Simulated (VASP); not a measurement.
# Ga₂AsP: band offset of GaP and GaAs

Ga₂AsP, interface, 32 atoms in the cell. PBE, superlattice band alignment; PAW potentials As, Ga_d, P (PBE set).

Materials: GaP, GaAs; Interface: (110); Units of each material: 4.

## Input

INCAR.step1:
```
SYSTEM = Ga2AsP
PREC = Accurate
ENCUT = 430
EDIFF = 1E-7
ISMEAR = 0
SIGMA = 0.05
ALGO = Normal
LREAL = .False.
LASPH = .True.
NELM = 100
LWAVE = .False.
LCHARG = .False.
IBRION = 2
NSW = 30
ISIF = 3
EDIFFG = -0.005
KPAR = 4
```

INCAR.step2:
```
SYSTEM = Ga2AsP
PREC = Accurate
ENCUT = 360
EDIFF = 1E-6
ISMEAR = 0
SIGMA = 0.05
ALGO = Normal
LREAL = .False.
LASPH = .True.
NELM = 100
LWAVE = .False.
LCHARG = .False.
LVHAR = .True.
KPAR = 4
```

INCAR.step3, as INCAR.step2 but for:
```
- ENCUT = 360
- LVHAR = .True.
+ ENCUT = 430
+ IBRION = 2
+ NSW = 30
+ ISIF = 3
+ LATTICE_CONSTRAINTS = .FALSE. .FALSE. .TRUE.
+ EDIFFG = -0.01
```

INCAR.step5:
```
SYSTEM = Ga2AsP
PREC = Accurate
ENCUT = 360
EDIFF = 1E-5
ISMEAR = 0
SIGMA = 0.05
ALGO = Normal
LREAL = .False.
LASPH = .True.
NELM = 100
LWAVE = .False.
LCHARG = .False.
LVHAR = .True.
LHFCALC = .True.
AEXX = 0.25
HFSCREEN = 0.2
GGA = PE
PRECFOCK = Fast
KPAR = 4
```

INCAR.step7:
```
SYSTEM = Ga2AsP
PREC = Accurate
ENCUT = 360
EDIFF = 1E-6
ISMEAR = 0
SIGMA = 0.05
ALGO = Normal
LREAL = .False.
LASPH = .True.
NELM = 100
LWAVE = .False.
LCHARG = .False.
LVHAR = .True.
KPAR = 4
NCORE = 1
IBRION = 2
NSW = 25
ISIF = 2
EDIFFG = -0.03
```

KPOINTS.step1:
```
k-points
0
Gamma
  7 7 7
```

KPOINTS.step2:
```
k-points
0
Gamma
  4 5 5
```

KPOINTS.step5:
```
k-points
0
Gamma
  3 5 5
```

KPOINTS.step6:
```
k-points
0
Gamma
  3 5 4
```

KPOINTS.step7:
```
k-points
0
Gamma
  4 5 1
```

POSCAR.step1:
```
GaP
1.0
    0.0000000000      2.7252500000      2.7252500000
    2.7252500000      0.0000000000      2.7252500000
    2.7252500000      2.7252500000      0.0000000000
Ga P
1 1
Direct
    0.0000000000      0.0000000000      0.0000000000
    0.2500000000      0.2500000000      0.2500000000
```

POSCAR.step2:
```
GaP
1.0
    5.5020178547      0.0000000000      0.0000000000
    0.0000000000      3.8905141352      0.0000000000
    0.0000000000      0.0000000000      3.8905141352
Ga P
2 2
Direct
    0.0000000000      0.0000000000      0.0000000000
    0.5000000000      0.5000000000      0.5000000000
    0.7500000000      0.5000000000      0.0000000000
    0.2500000000      0.0000000000      0.5000000000
```

POSCAR.step3:
```
GaAs
1.0
    5.5020178547      0.0000000000      0.0000000000
    0.0000000000      3.8905141352      0.0000000000
    0.0000000000      0.0000000000      4.2212326786
Ga As
2 2
Direct
    0.0000000000      0.0000000000      0.0000000000
    0.5000000000      0.5000000000      0.5000000000
    0.7500000000      0.5000000000      0.0000000000
    0.2500000000      0.0000000000      0.5000000000
```

POSCAR.step4:
```
GaAs
1.0
    5.5020178547      0.0000000000      0.0000000000
    0.0000000000      3.8905141352      0.0000000000
    0.0000000000      0.0000000000      4.1763812660
Ga As
2 2
Direct
    0.0056070660      0.0000000000      0.0000000000
    0.5056070660      0.5000000000      0.5000000000
    0.7443929340      0.5000000000      0.0000000000
    0.2443929340      0.0000000000      0.5000000000
```

POSCAR.step7:
```
Ga2AsP
1.0
    5.5020178547      0.0000000000      0.0000000000
    0.0000000000      3.8905141352      0.0000000000
    0.0000000000      0.0000000000     32.2675816048
Ga P As
16 8 8
Direct
    0.0000000000      0.0000000000      0.0000000000
    0.5000000000      0.5000000000      0.0602851830
    0.0000000000      0.0000000000      0.1205703660
    0.5000000000      0.5000000000      0.1808555500
    0.0000000000      0.0000000000      0.2411407330
    0.5000000000      0.5000000000      0.3014259160
    0.0000000000      0.0000000000      0.3617110990
    0.5000000000      0.5000000000      0.4219962820
    0.0056070660      0.0000000000      0.4822814650
    0.5056070660      0.5000000000      0.5469962820
    0.0056070660      0.0000000000      0.6117110990
    0.5056070660      0.5000000000      0.6764259160
    0.0056070660      0.0000000000      0.7411407330
    0.5056070660      0.5000000000      0.8058555500
    0.0056070660      0.0000000000      0.8705703660
    0.5056070660      0.5000000000      0.9352851830
    0.7500000000      0.5000000000      0.0000000000
    0.2500000000      0.0000000000      0.0602851830
    0.7500000000      0.5000000000      0.1205703660
    0.2500000000      0.0000000000      0.1808555500
    0.7500000000      0.5000000000      0.2411407330
    0.2500000000      0.0000000000      0.3014259160
    0.7500000000      0.5000000000      0.3617110990
    0.2500000000      0.0000000000      0.4219962820
    0.7443929340      0.5000000000      0.4822814650
    0.2443929340      0.0000000000      0.5469962820
    0.7443929340      0.5000000000      0.6117110990
    0.2443929340      0.0000000000      0.6764259160
    0.7443929340      0.5000000000      0.7411407330
    0.2443929340      0.0000000000      0.8058555500
    0.7443929340      0.5000000000      0.8705703660
    0.2443929340      0.0000000000      0.9352851830
```

Commands (each step's output is kept before the next begins):
```
cat potpaw_PBE.64/Ga_d/POTCAR potpaw_PBE.64/P/POTCAR > POTCAR
cp INCAR.step1 INCAR
cp KPOINTS.step1 KPOINTS
cp POSCAR.step1 POSCAR
mpirun -np 4 vasp_std > vasp.out
rm WAVECAR CHG
cp INCAR.step2 INCAR
cp KPOINTS.step2 KPOINTS
cp POSCAR.step2 POSCAR
mpirun -np 4 vasp_std > vasp.out
cat potpaw_PBE.64/Ga_d/POTCAR potpaw_PBE.64/As/POTCAR > POTCAR
rm WAVECAR CHG
cp INCAR.step3 INCAR
cp POSCAR.step3 POSCAR
mpirun -np 4 vasp_std > vasp.out
rm WAVECAR CHG
cp INCAR.step2 INCAR
cp POSCAR.step4 POSCAR
mpirun -np 4 vasp_std > vasp.out
cat potpaw_PBE.64/Ga_d/POTCAR potpaw_PBE.64/P/POTCAR > POTCAR
rm WAVECAR CHG
cp INCAR.step5 INCAR
cp KPOINTS.step5 KPOINTS
cp POSCAR.step2 POSCAR
mpirun -np 4 vasp_std > vasp.out
cat potpaw_PBE.64/Ga_d/POTCAR potpaw_PBE.64/As/POTCAR > POTCAR
rm WAVECAR CHG
cp KPOINTS.step6 KPOINTS
cp POSCAR.step4 POSCAR
mpirun -np 4 vasp_std > vasp.out
cat potpaw_PBE.64/Ga_d/POTCAR potpaw_PBE.64/P/POTCAR potpaw_PBE.64/As/POTCAR > POTCAR
rm WAVECAR CHG
cp INCAR.step7 INCAR
cp KPOINTS.step7 KPOINTS
cp POSCAR.step7 POSCAR
mpirun -np 4 vasp_std > vasp.out
```

## Result

- Valence offset, second less first (eV): 0.67
- Conduction offset, second less first (eV): -0.63
- Valence offset by core potentials (eV): 0.68
- Valence offset with HSE06 edges (eV): 0.68
- Conduction offset with HSE06 edges (eV): -0.51
- Type: I
- Second's layer height over the first's: 1.073

GaP and GaAs:

| Quantity | GaP | GaAs |
|---|---|---|
| Gap (eV) | 1.59 | 0.29 |
| Gap under HSE06 (eV) | 2.34 | 1.15 |

Limits: the second material is strained onto the first one's lattice, and spin-orbit coupling is left out.

VASP 6.6.1 took 2780 s on 4 cores (Intel Xeon 6975P-C (Granite Rapids)), a shared host.
